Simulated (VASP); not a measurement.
## Si: single point with PBE

System: Si.

```
Si
1.0
     7.71905   -0.04436    0.00137
    -0.04436    7.78227    0.26479
     0.00137    0.26479    7.52763
Si
24
Direct
  0.94323 0.83320 0.15779
  0.07858 0.38761 0.71580
  0.18435 0.76511 0.91354
  0.39982 0.92940 0.21684
  0.88302 0.66129 0.71946
  0.29877 0.50000 0.04507
  0.50731 0.18726 0.56069
  0.90456 0.26435 0.95946
  0.10564 0.73110 0.36604
  0.53848 0.62406 0.70557
  0.55404 0.60075 0.21576
  0.77749 0.41005 0.45742
  0.25582 0.60470 0.58664
  0.63011 0.25532 0.13771
  0.18722 0.12839 0.05181
  0.23831 0.02556 0.73624
  0.84840 0.56355 0.99040
  0.02277 0.44803 0.19678
  0.71094 0.05837 0.80386
  0.79301 0.09246 0.33134
  0.53595 0.81285 0.94342
  0.25221 0.25276 0.33281
  0.97212 0.95188 0.59823
  0.46324 0.32431 0.82376
```

- Program: VASP 6.6.1
- Task: single point
- Functional: PBE
- Potentials or basis: VASP PAW PBE potentials, release 64 (Si)
- Cutoff: 520 eV
- k mesh: 1 × 1 × 1, shifted
- Occupations: fermi-dirac, width 0.1551 eV
- Spin: no spin polarisation
- Dipole correction: no
- Further INCAR settings: LREAL = Auto; ALGO = Normal; EDIFF = 1e-06; NBANDS = 66; ISYM = 0

The pressure is -2.8 GPa. The largest force is 3.444 eV/Å.

Forces on the atoms (eV/Å):
```
Si  -1.701  1.637 -2.507
Si  -0.975  0.049 -0.223
Si  -0.104  0.524 -0.180
Si  -0.019 -0.115  0.320
Si  -0.217  0.433 -3.175
Si   0.920 -0.710 -0.328
Si   0.111 -0.664 -0.325
Si   0.202 -1.292 -0.558
Si   1.286 -0.020  0.589
Si   0.895 -0.217 -0.038
Si   0.633 -0.724  0.036
Si   0.282  0.370 -0.025
Si   1.070 -0.373  1.126
Si  -1.337  1.330 -1.111
Si  -0.073 -0.664 -0.146
Si   0.486  0.551  0.238
Si  -2.239  0.624  1.673
Si   0.751 -0.282  2.730
Si   0.582 -0.034 -0.127
Si   0.500 -1.173  0.760
Si  -0.210  0.200  0.036
Si   0.187 -0.158 -0.076
Si  -0.918 -0.366  0.123
Si  -0.115  1.075  1.188
```

Stress tensor (GPa, compression positive):
```
-1.51 -3.82  2.87
-3.82 -4.26 -3.20
 2.87 -3.20 -2.65
```

Levels at points of the mesh, in eV from the Fermi level:
```
           k point  band 47  band 48  band 49  band 50  band 51  band 52
(0.25, 0.25, 0.25)    -0.12    -0.06    -0.01     0.22     0.40     0.54
```

Run time: 110 s on 1 thread of Intel Xeon 8259CL (shared host), peak memory 0.41 GiB.

Caveat: the k points lie up to 0.84 Å⁻¹ apart; the atoms stand as in a frame of molecular dynamics.
